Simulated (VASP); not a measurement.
A cell of SnSe2 (1T layered) near equilibrium:

```
SnSe2
1.0
    1.93632    -3.35380     0.00000
    1.93632     3.35380     0.00000
    0.00000     0.00000     6.89552
Sn Se
1 2
Direct
  0.00000   0.00000   0.00000
  0.33333   0.66667   0.23132
  0.66667   0.33333   0.76868
```

Method: PBE GGA, VASP's PBE PAW potentials (set 64) (plane waves; VASP).

Without a dispersion term in the relaxation, distances and binding between the weakly bound layers, chains or molecules are unreliable, and so is what depends on them. Unless said otherwise, spin-orbit coupling is left out, though it shifts the bands of the heavy elements here.

| run | ΔE (meV/atom) | σxx | σyy | σzz | largest shear component, with its sign (GPa) | largest force (eV/Å) | gap (eV) |
|---|---|---|---|---|---|---|---|
| as it is | 0.0 | 0.12 | 0.12 | 0.01 | 0.00 | 0.005 | 0.69 |
| after one change | 5.9 | 1.24 | 2.26 | 1.89 | -0.07 | 0.306 | 0.69 |
Stress is in GPa, positive when the cell is compressed; gaps are those on the k-mesh, and 0.00 means metallic.

Question: Which change was made?
A) atom 3 (Se) moved by -0.100 Å along y
B) uniaxial strain of +1.0 % along y with the ions relaxed
C) biaxial strain of -1.5 % in the yz plane
D) isotropic strain of +1.5 %

Answer: C, biaxial strain of -1.5 % in the yz plane

The compound is SnSe2 in the 1T layered structure.
